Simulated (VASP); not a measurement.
Set up this calculation in VASP 6.6.1, as the native input.

```yaml
Task: single point
Functional: PBE
Dispersion: D3(BJ)
Potentials_or_basis: VASP PAW PBE potentials, release 64 (In_d, As, C, H, Ga_d)
Cutoff: 400 eV
k_mesh: 2 × 2 × 1
Occupations: gaussian, width 0.05 eV
Spin: no spin polarisation
Further_INCAR_settings: LREAL = Auto; ALGO = Normal; EDIFF = 1e-06; NBANDS = 229; ISYM = 0
```

The structure of In20GaAs20H9C3 lies in POSCAR:

```
In20GaAs20H9C3
1.0
    8.5673057609      0.0000000000      0.0000000000
    0.0000000000     12.1160000000      0.0000000000
    0.0000000000      0.0000000000     24.0673057609
In As C H Ga
20 20 3 9 1
Direct
    0.0000000000      0.0000000000      0.1038753579
    0.7500000000      0.2500000000      0.1928685531
    0.2500000000      0.2500000000      0.1928685531
    0.5000000000      0.0000000000      0.1038753579
    0.5000000000      0.0000000000      0.2818617484
    0.2500000000      0.2500000000      0.3708549436
    0.7500000000      0.2500000000      0.3708549436
    0.0000000000      0.0000000000      0.2818617484
    0.0000000000      0.0000000000      0.4598481388
    0.5000000000      0.0000000000      0.4598481388
    0.0000000000      0.5000000000      0.1038753579
    0.7500000000      0.7500000000      0.1928685531
    0.2500000000      0.7500000000      0.1928685531
    0.5000000000      0.5000000000      0.1038753579
    0.5000000000      0.5000000000      0.2818617484
    0.2500000000      0.7500000000      0.3708549436
    0.7500000000      0.7500000000      0.3708549436
    0.0000000000      0.5000000000      0.2818617484
    0.0000000000      0.5000000000      0.4598481388
    0.5000000000      0.5000000000      0.4598481388
    0.0000000000      0.3750000000      0.1928685531
    0.5000000000      0.3750000000      0.1928685531
    0.7500000000      0.1250000000      0.1038753579
    0.2500000000      0.1250000000      0.1038753579
    0.5000000000      0.3750000000      0.3708549436
    0.0000000000      0.3750000000      0.3708549436
    0.2500000000      0.1250000000      0.2818617484
    0.7500000000      0.1250000000      0.2818617484
    0.7500000000      0.1250000000      0.4598481388
    0.2500000000      0.1250000000      0.4598481388
    0.0000000000      0.8750000000      0.1928685531
    0.5000000000      0.8750000000      0.1928685531
    0.7500000000      0.6250000000      0.1038753579
    0.2500000000      0.6250000000      0.1038753579
    0.5000000000      0.8750000000      0.3708549436
    0.0000000000      0.8750000000      0.3708549436
    0.2500000000      0.6250000000      0.2818617484
    0.7500000000      0.6250000000      0.2818617484
    0.7500000000      0.6250000000      0.4598481388
    0.2500000000      0.6250000000      0.4598481388
    0.5000000000      0.5000000000      0.5504274509
    0.1693138912      0.4866234275      0.5981084752
    0.3303479012      0.7634920814      0.5980914111
    0.5970389720      0.4511858841      0.5654153403
    0.5112649430      0.5838308979      0.5654154283
    0.3916956051      0.4649828885      0.5654154267
    0.0485883422      0.4688517084      0.5862975834
    0.1733382516      0.4961100106      0.6433209999
    0.2388864678      0.4141359330      0.5870878663
    0.3326211403      0.7523472774      0.6432231785
    0.4485972325      0.7841746494      0.5844500899
    0.2564946969      0.8348878774      0.5889562567
    0.2500000000      0.6250000000      0.5599839839
```

The cell was built by a generator and needn't be a form met in nature.

One way to write it, as run:

INCAR

```
SYSTEM = In20GaAs20H9C3
PREC = Accurate ; ENCUT = 400
EDIFF = 1E-6 ; ISMEAR = 0
SIGMA = 0.05 ; LREAL = Auto
LASPH = .True. ; NELM = 60
ALGO = Normal ; ISIF = 2
LWAVE = .False. ; LCHARG = .False.
GGA = PE ; IVDW = 12
NBANDS = 229 ; ISYM = 0
```

KPOINTS

```
Automatic mesh
0
Gamma
  2 2 1
  0 0 0
```

Potentials or basis: VASP PAW PBE potentials, release 64 (In_d, As, C, H, Ga_d).

Launch:

```bash
$ cat potpaw_PBE.64/In_d/POTCAR potpaw_PBE.64/As/POTCAR potpaw_PBE.64/C/POTCAR potpaw_PBE.64/H/POTCAR potpaw_PBE.64/Ga_d/POTCAR > POTCAR
$ mpirun -np 8 vasp_std > vasp.out
```

It gave:

```yaml
Largest_force: 1.358 eV/Å
Band_gap_on_the_k_mesh: 0.13 eV, indirect (least direct gap 0.15 eV)
Dispersion_energy_per_atom: -0.201 eV
```

Caveat: spin-orbit coupling is left out, which moves the levels of the heavy elements.

Run time: 8.2 min on 8 MPI ranks on Intel(R) Xeon(R) 6975P-C (Granite Rapids), with other jobs on the host, peak memory 0.5 GiB a rank.
